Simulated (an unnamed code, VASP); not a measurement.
# Cross-check of WS2 (2H-WS2 bilayer, AA) between VASP and the unnamed code

One calculation is typed for both programs; each brings its own data sets. How far apart do they land? Of the first pair: The structure shown is the start of the unnamed-code relaxation below; VASP solves that cell, so the two are compared at the walk's first step.

Method: plane waves, with VASP 6.6.1 beside it; PBE with D3(BJ), in the unnamed code.

### 1. Starting point

The cell holds 6 atoms: 4 S and 2 W. Its edges and angles: a = 3.180 Å, b = 3.180 Å, c = 43.702 Å, α = 90.0°, β = 90.0°, γ = 120.0°. Vacuum lies along c. The height across the vacuum is the one that the program set for its solve, not the one typed.

### 2. The unnamed code: relaxation, PBE with D3(BJ)

The unnamed code runs on its default PAW (the set named soft_2) files.

The two programs are compared at the cell with which this relaxation starts, whose forces are those of its first step.

input.yaml

```yaml
crystal:
  lattice:
    - [3.18, 0.0, 0.0]
    - [-1.59, 2.753960784, 0.0]
    - [0.0, 0.0, 25.9512404664]
  atoms:
    - { symbol: S, position: [0.3333333333, 0.6666666667, 0.3082704278] }
    - { symbol: W, position: [0.0, 0.0, 0.3752348613] }
    - { symbol: S, position: [0.3333333333, 0.6666666667, 0.4421992948] }
    - { symbol: S, position: [0.3333333333, 0.6666666667, 0.5578007052] }
    - { symbol: W, position: [0.0, 0.0, 0.6247651387] }
    - { symbol: S, position: [0.3333333333, 0.6666666667, 0.6917295722] }
  periodic: [true, true, false]
kpoints:
  mp_grid: { grid: [12, 12, 1] }
hamiltonian:
  xc: pbe
  dispersion: d3bj
scf:
  occupations: { method: fermi_dirac, width: 0.05 }
relax:
  f_tol: 0.01
  max_steps: 90
  cell: {}
```

Run with:

```sh
$ dft run input.yaml --threads 4 --pin off --max-ram 8192MiB --backend cpu --events-out ev --progress --plain --runs-dir out
```

Numbers of over 12 decimals in the logs are rounded to 6 here.

The program printed:

```text
Warning: crystal.periodic: the lattice vector that does not repeat stood 0.000° off the slab's normal, 25.951 Å along it as the deck builds it. The run solves the slab on a vector along the normal, 43.702 Å long, with every atom where it was (on the deck's vector they left 16.00 Å outside them, and the widest stretch free of ions among them is 3.00 Å). A fractional position that the run reports is one of the run's ce [...]
crystal.periodic: the lattice vector that does not repeat stood 0.000° off the slab's normal, 25.951 Å along it as the deck builds it. The run solves the slab on a vector along the normal, 43.702 Å long, with every atom where it was (on the deck's vector they left 16.00 Å outside them, and the widest stretch free of ions among them is 3.00 Å). A fractional position that the run reports is one of the run's cell, which [...]
Engine: dft, x86_64-unknown-linux-gnu
Pseudopotentials: kind: paw
Pseudopotential: S, paw, valence charge 6, recommended cutoff 420 eV (normal), S.paw
Pseudopotential: W, paw, valence charge 14, recommended cutoff 420 eV (normal), W.paw
Functional definition: PBE
  parameter kappa = 0.804
  parameter beta = 0.066725
  exchange = pbe_x(kappa = kappa, mu = beta*pi^2/3)
  correlation = pbe_c(beta = beta)
Crystal: 6 atoms, lattice volume = 382.729 Å³
Basis set: ecut = 420 eV, 7527 PW (Γ), exchange–correlation on 48×48×600 points (8 copies of the dense FFT grid, shifted against one another)
Bands: 32, of which v1, the nominal top of the filled ones, is band 26 counted from 1 (25 counted from 0)
Symmetry: 12 space group operations
Space group: P-6m2 (ITA 187), of the structure as read, at distance tolerance 7.3e-5 Å
k-points: 19 of 144 (time reversal used)
Non-local potential: S, projectors of the file, l = 0: 2, l = 1: 2, l = 2: 2
Non-local potential: W, projectors of the file, l = 0: 3, l = 1: 2, l = 2: 2, l = 3: 1
PAW form: soft (Blöchl's): semilocal exchange-correlation on the pseudo side does not see the compensation charge
PAW one-centre angular grid: S, 110 points (default); XC on 64 Gauss nodes
PAW one-centre angular grid: W, 590 points (default); XC on 64 Gauss nodes
Initial density: superposition of atomic densities (neutral atoms: chi_scale 0, normalization atom), corrected by the library's trained network
Initial wavefunctions: pseudopotential atomic-orbital guess
Functional: x = pbe(κ = 0.804, μ = 0.219515), c = pbe(β = 0.066725)
[...]
SCF iter   7: F=—  HF=-24384.910635 eV  |F-HF|=—  |Δ(HF+E_count)|=   1.51e-5  Δρ=3.70e-5  dr2=8.08e-6  ethr=1.17e-7  ⟨swp⟩=3.2  Hψ=1223  notcnv=0  defer=1
SCF iter   8: F=—  HF=-24384.910633 eV  |F-HF|=—  |Δ(HF+E_count)|=   2.30e-6  Δρ=9.33e-6  dr2=7.21e-7  ethr=1.55e-8  ⟨swp⟩=3.1  Hψ=1261  notcnv=0  defer=1
SCF iter   9: F=-24384.910632 eV  HF=-24384.910633 eV  |F-HF|=1.30e-8  |Δ(HF+E_count)|=   8.51e-8  Δρ=1.73e-6  dr2=2.15e-8  ethr=1.15e-9  ⟨swp⟩=7.2  Hψ=2990  notcnv=0
SCF 4 converged in 9 iterations: F = -24384.910632 eV  dr2 = 2.15e-8
relax step   4: F+E_penalty+E_count = -24384.91063250 eV  Δ(F+E_penalty+E_count) = -8.586e-3 eV  max|allowed force component| = 4.289e-2 eV/Å  Δτ_max = 0.0833 Å  P = -0.248 N/m  Ω = 377.718 Å³  energy of the carried Pulay correction = +2.129e-4 eV  fix = [c, alpha, beta]  reactions: c -0.000 N/m  (9 SCF iters, dr2 threshold 6.00e-7 eV, accepted)
[...]
relax step   5: F+E_penalty+E_count = -24384.91090367 eV  Δ(F+E_penalty+E_count) = -2.712e-4 eV  max|allowed force component| = 1.773e-2 eV/Å  Δτ_max = 0.0154 Å  P = +0.019 N/m  Ω = 377.209 Å³  energy of the carried Pulay correction = +2.347e-4 eV  fix = [c, alpha, beta]  reactions: c +0.000 N/m  (8 SCF iters, dr2 threshold 1.15e-7 eV, accepted)
[...]
relax step   6: F+E_penalty+E_count = -24384.91091793 eV  Δ(F+E_penalty+E_count) = -1.426e-5 eV  max|allowed force component| = 4.798e-3 eV/Å  Δτ_max = 0.0027 Å  P = +0.007 N/m  Ω = 377.219 Å³  energy of the carried Pulay correction = +2.343e-4 eV  fix = [c, alpha, beta]  reactions: c +0.000 N/m  (7 SCF iters, dr2 threshold 1.96e-8 eV, accepted)
[...]
relax step   7: F+E_penalty+E_count = -24384.91065633 eV  Δ(F+E_penalty+E_count) = +2.616e-4 eV  max|allowed force component| = 4.796e-3 eV/Å  Δτ_max = 0.0000 Å  P = +0.011 N/m  Ω = 377.219 Å³  fix = [c, alpha, beta]  reactions: c +0.000 N/m  stress off target by 1.13e-2 N/m on what of the cell is left free  SCF on the basis re-selected at this cell (its energy is not comparable with the rows above)  (7 SCF iters)
basis re-selected at this cell: Δ(F+E_penalty+E_count) = +2.616e-4 eV, ΔP = +0.004 N/m vs the last step (what re-selecting the basis moved, of the pressure what is left beyond the Pulay correction that the steps carried, after the strain that the cell walked since its last selection, with what the two solves' SCF thresholds leave and, on support functions, any second-order correction that the steps lacked; it is no m [...]
SCF converged after 7 iterations
Free energy (F): -24384.910656 eV
Harris-Foulkes:  -24384.910656 eV  (|F-HF|=9.46e-11)
Internal energy: -24384.910656 eV  (E = F + TS)
E sigma→0 (E₀):  -24384.910656 eV
Fermi energy:    -4.706914 eV
--- Per-component energies (eV) ---
  E_band       = -1244.483844
  E_kinetic    = 1333.267288
  E_local      = -197922.402725  (includes V_loc(G=0)·N_el)
  E_nonlocal   = 114.674586
  E_hartree    = 98165.256850
  E_xc         = -924.542340
  E_vxc        = -830.328395  (∫ρ·V_xc dr)
  E_paw        = -19526.283995  (= ΣΔE_a)
  E_vpaw       = -270.208802  (= ΣTr[D̂ρ^β])
  E_aug_tail   = -0.000126  (compensation charges beyond the density's cutoff)
  E_ewald      = 94377.219898
  E_disp       = -2.100093  (pairwise vdW)
  E_smearing   = -0.000000  (= −TS)
  E_closure    = 0.000000  (closes the sum)
  Σ components = -24384.910656   (vs F -24384.910656, Δ=0.00e0)
--- Forces (eV/Å), atoms counted from 1 ---
  atom   1  S     -0.00000000     0.00000000    -0.00227495
  atom   2  W      0.00000000    -0.00000000     0.00479587
  atom   3  S     -0.00000000     0.00000000    -0.00247981
  atom   4  S     -0.00000000     0.00000000     0.00247981
  atom   5  W      0.00000000    -0.00000000    -0.00479587
  atom   6  S     -0.00000000     0.00000000     0.00227495
  max |Σ_I F_I| component: 4.16e-17 eV/Å
--- 2D stress c σ (N/m, compression-positive) ---
        0.011275       0.000000      -0.000000
       -0.000000       0.011275      -0.000000
       -0.000000      -0.000000       0.000000
  P = ½ c Tr σ = 0.0113 N/m
--- Relaxed structure (6 steps of the walk, 6 accepted, 1 SCFs on fresh bases) ---
  F+E_penalty+E_count = -24384.91065633 eV   max|allowed force component| = 4.796e-3 eV/Å   (the final SCF, on the basis selected at the relaxed cell)
  cell:  # Å, volume = 377.2191 Å³
    - [3.157028, -1.2751880979994816e-18, 0]
    - [-1.578514, 2.734067, 0]
    - [0, 0, 43.702481]
  atoms:
    - { symbol: S, position: [0.333333, 0.666667, 0.184524] }
    - { symbol: W, position: [-4.8778906068596283e-17, -2.4671622769088904e-17, 0.220601] }
    - { symbol: S, position: [0.333333, 0.666667, 0.256643] }
    - { symbol: S, position: [0.333333, 0.666667, 0.337173] }
    - { symbol: W, position: [-4.990758500775928e-17, -2.4671622769088904e-17, 0.373215] }
    - { symbol: S, position: [0.333333, 0.666667, 0.409292] }
```

Wall time 29 s (4 threads of Intel Xeon Platinum 8375C at 2.90GHz (Ice Lake), shared host); peak memory 0.81 GiB.

### 3. VASP: single point, PBE with D3(BJ), start cell, pair 1

The same cell, functional, mesh and smearing now go to VASP, with its own data sets.

Lines of VASP's logs that name or quote its potential files are left out.

INCAR

```
SYSTEM = WS2
PREC = Accurate
ENCUT = 520
EDIFF = 1E-06
NELM = 120
ISMEAR = -1
SIGMA = 0.05
LREAL = .FALSE.
ALGO = Normal
GGA = PE
IVDW = 12
NBANDS = 24
LASPH = .TRUE.
LORBIT = 11
LWAVE = .FALSE.
LCHARG = .FALSE.
ISIF = 2
LDIPOL = .TRUE.
IDIPOL = 3
DIPOL = 0.5 0.5 0.297
LVHAR = .TRUE.
GGA_COMPAT = .FALSE.
EFERMI = MIDGAP
NELMDL = -8
KPAR = 2
```

POSCAR

```
WS2
1.0
    3.1800000000      0.0000000000      0.0000000000
   -1.5900000000      2.7539610000      0.0000000000
    0.0000000000      0.0000000000     43.7024810000
S W
4 2
Direct
    0.3333333333      0.6666666667      0.1830559688
    0.3333333333      0.6666666667      0.2625850921
    0.3333333333      0.6666666667      0.3312310805
    0.3333333333      0.6666666667      0.4107602038
    0.0000000000      0.0000000000      0.2228205305
    0.0000000000      0.0000000000      0.3709956421
```

KPOINTS

```
Automatic mesh
0
Gamma
12 12 1
0 0 0
```

The projector-augmented-wave data sets are S and W (PBE family, release 64).

Run with:

```sh
$ mpirun -np 2 vasp_std
```

The program printed:

```text
[banner, memory and clock lines left out]
running    2 mpi-ranks, on    1 nodes
 distrk:  each k-point on    1 cores,    2 groups
 distr:  one band on    1 cores,    1 groups

 POSCAR found type information on POSCAR S W
 POSCAR found :  2 types and       6 ions
 LDA part: xc-table for (Slater+PW92), standard interpolation
 POSCAR, INCAR and KPOINTS ok, starting setup
 FFT: planning ... GRIDC
 FFT: planning ... GRID_SOFT
 FFT: planning ... GRID
 WAVECAR not read
 entering main loop
       N       E                     dE             d eps       ncg     rms          rms(c)
DAV:   1     0.284159364466E+03    0.28416E+03   -0.12412E+04   912   0.112E+03
DAV:   2    -0.668540454322E+01   -0.29084E+03   -0.28008E+03  1448   0.214E+02
DAV:   3    -0.484333627600E+02   -0.41748E+02   -0.41438E+02  1184   0.932E+01
DAV:   4    -0.496341170472E+02   -0.12008E+01   -0.11948E+01  1264   0.191E+01
DAV:   5    -0.496709964431E+02   -0.36879E-01   -0.36852E-01  1328   0.314E+00
DAV:   6    -0.496721233515E+02   -0.11269E-02   -0.11263E-02  1288   0.554E-01
DAV:   7    -0.496721824452E+02   -0.59094E-04   -0.59087E-04  1408   0.115E-01
DAV:   8    -0.496721842647E+02   -0.18196E-05   -0.18190E-05  1184   0.156E-02    0.316E+01
DAV:   9    -0.471010247223E+02    0.25712E+01   -0.17736E+01  1304   0.199E+01    0.148E+01
DAV:  10    -0.467997727093E+02    0.30125E+00   -0.10448E+01  1248   0.171E+01    0.920E+00
DAV:  11    -0.462864297082E+02    0.51334E+00   -0.15269E+00  1272   0.720E+00    0.141E+00
DAV:  12    -0.462864460208E+02   -0.16313E-04   -0.23851E-01  1304   0.241E+00    0.604E-01
DAV:  13    -0.462815800326E+02    0.48660E-02   -0.27840E-02  1296   0.988E-01    0.422E-01
DAV:  14    -0.462811871650E+02    0.39287E-03   -0.41741E-03  1296   0.377E-01    0.111E-01
[...]
DAV:  22    -0.462810219646E+02   -0.89906E-05   -0.52606E-07   864   0.341E-03    0.366E-03
DAV:  23    -0.462810658255E+02   -0.43861E-04   -0.15290E-06   904   0.409E-03    0.206E-03
DAV:  24    -0.462810774260E+02   -0.11601E-04   -0.41212E-07   792   0.233E-03    0.146E-03
DAV:  25    -0.462810901988E+02   -0.12773E-04   -0.26099E-07   752   0.185E-03    0.106E-03
DAV:  26    -0.462810987436E+02   -0.85448E-05   -0.37209E-07   752   0.165E-03    0.879E-04
DAV:  27    -0.462811002549E+02   -0.15113E-05   -0.31249E-08   624   0.758E-04    0.311E-04
DAV:  28    -0.462811016576E+02   -0.14026E-05   -0.36552E-08   648   0.655E-04    0.231E-04
DAV:  29    -0.462811021833E+02   -0.52573E-06   -0.93992E-09   576   0.454E-04
   1 F= -.48351545E+02 E0= -.48351544E+02  d E =-.103894E-05
```

From OUTCAR (step 3):

```text
ion  position               nearest neighbor table
   1  0.333  0.667  0.183-   5 2.53   5 2.53   5 2.53
   2  0.333  0.667  0.263-   5 2.53   5 2.53   5 2.53
   3  0.333  0.667  0.331-   6 2.53   6 2.53   6 2.53
   4  0.333  0.667  0.411-   6 2.53   6 2.53   6 2.53
   5  0.000  0.000  0.223-   2 2.53   2 2.53   1 2.53   1 2.53   2 2.53   1 2.53
   6  0.000  0.000  0.371-   3 2.53   3 2.53   4 2.53   4 2.53   3 2.53   4 2.53

  LATTYP: Found a hexagonal cell.
 ALAT       =     3.1800000000
 C/A-ratio  =    13.7429185535

 Subroutine GETGRP returns: Found 12 space group operations
 (whereof  6 operations were pure point group operations)

The static configuration has the point symmetry C_3v.
 The point group associated with its full space group is D_3h.

 Found     19 irreducible k-points:

   k-points           NKPTS =     19   k-points in BZ     NKDIM =     19   number of bands    NBANDS=     24

   dimension x,y,z NGX =    24 NGY =   24 NGZ =  336
   dimension x,y,z NGXF=    48 NGYF=   48 NGZF=  672

   ENCUT  =  520.0 eV  38.22 Ry    6.18 a.u.   5.91  5.91 81.26*2*pi/ulx,y,z

   NELECT =      36.0000    total number of electrons

 k-points in reciprocal lattice and weights: Automatic mesh
   0.00000000  0.00000000  0.00000000       0.007
   0.08333333  0.00000000  0.00000000       0.042
   0.16666667 -0.00000000  0.00000000       0.042
   0.25000000  0.00000000  0.00000000       0.042
   0.33333333  0.00000000  0.00000000       0.042
   0.41666667 -0.00000000  0.00000000       0.042
   0.50000000  0.00000000  0.00000000       0.021
   0.08333333  0.08333333  0.00000000       0.042
   0.16666667  0.08333333  0.00000000       0.083
[...]
0.33333333  0.25000000  0.00000000       0.083
   0.33333333  0.33333333  0.00000000       0.014

 dipolmoment           0.000000      0.000000     -0.000003 electrons x Angstroem

 average (electrostatic) potential at core
       1 -93.8465       2 -93.8507       3 -93.8507       4 -93.8465       5 -48.4399
       6 -48.4399

 E-fermi :  -1.7863

 k-point     1 :       0.0000    0.0000    0.0000
  band No.  band energies     occupation
    ...
     14      -3.3542      2.00000
     15      -3.3094      2.00000
     16      -3.3094      2.00000
     17      -3.2867      2.00000
     18      -2.4806      2.00000
     19       0.0193      0.00000
     20       0.0193      0.00000
     21       0.1791      0.00000
     22       0.1791      0.00000
     23       0.3113      0.00000
    ...

 k-point     2 :       0.0833    0.0000    0.0000
  band No.  band energies     occupation
    ...
     14      -3.5321      2.00000
     15      -3.4862      2.00000
     16      -3.3745      2.00000
     17      -3.2399      2.00000
     18      -2.5196      2.00000
     19      -0.3060      0.00000
     20      -0.0685      0.00000
     21      -0.0497      0.00000
     22       0.1039      0.00000
     23       0.1749      0.00000
    ...

 k-point     3 :       0.1667   -0.0000    0.0000
  band No.  band energies     occupation
    ...
     14      -3.9341      2.00000
     15      -3.8957      2.00000
     16      -3.6185      2.00000
     17      -3.2842      2.00000
     18      -2.7733      2.00000
     19      -0.8301      0.00000
     20      -0.4260      0.00000
     21      -0.1973      0.00000
     22      -0.0553      0.00000
     23       0.0955      0.00000
    ...

 Edisp (eV)   -2.07044

  Total      -7.65792    -7.65792   -17.65896     0.00000     0.00000    -0.00000
  in kB     -32.05755   -32.05756   -73.92386     0.00000     0.00000    -0.00000
  external pressure =      -46.01 kB  Pullay stress =        0.00 kB

  energy-cutoff  :      520.00
  volume of cell :      382.73
      direct lattice vectors                 reciprocal lattice vectors
     3.180000000  0.000000000  0.000000000     0.314465409  0.181556674  0.000000000
    -1.590000000  2.753961000  0.000000000     0.000000000  0.363113348  0.000000000
     0.000000000  0.000000000 43.702481000     0.000000000  0.000000000  0.022881996

 POSITION                                       TOTAL-FORCE (eV/Angst)
 -----------------------------------------------------------------------------------
     -0.00000      1.83597      8.00000         0.000000      0.000000      2.763024
     -0.00000      1.83597     11.47562        -0.000000      0.000000     -3.164067
     -0.00000      1.83597     14.47562         0.000000      0.000000      3.164067
     -0.00000      1.83597     17.95124         0.000000      0.000000     -2.763024
      0.00000      0.00000      9.73781        -0.000000     -0.000000     -0.060711
      0.00000      0.00000     16.21343        -0.000000     -0.000000      0.060711
 -----------------------------------------------------------------------------------
    total drift:                                0.000000     -0.000001     -0.000054

  FREE ENERGIE OF THE ION-ELECTRON SYSTEM (eV)
  ---------------------------------------------------
  free  energy   TOTEN  =       -48.3515446186 eV

  energy  without entropy=      -48.3515435797  energy(sigma->0) =      -48.35154410

 vacuum level on the upper side and lower side of the slab         3.170         3.170

 total charge
# of ion       s       p       d       tot
------------------------------------------
    1        1.365   2.285   0.000   3.649
    2        1.371   2.286   0.000   3.658
    3        1.371   2.286   0.000   3.658
    4        1.365   2.285   0.000   3.649
    5        0.510   0.590   3.984   5.084
    6        0.510   0.590   3.984   5.084
--------------------------------------------------
tot          6.493  10.321   7.968  24.781

[... 3 further parts left out ...]
```

This run has no spin polarisation, so a moment on W, if there is one, isn't seen.

(Continued in part 2 of 2.)

[Lines on the potential files, build, host, timing and source positions are cut from VASP's logs without a mark.]

[Logs are printed without paths, hosts, clocks, repeated set-up lines and the standing remarks that a program may print on its own settings, such as how far it seeks lower states.]

[Hosts, paths, dates, database ids (printed as entryN), source tags and the programs' standing remarks are cut or masked in the printed files.]

[VASP runs that did not converge can be left out without a line of their own.]
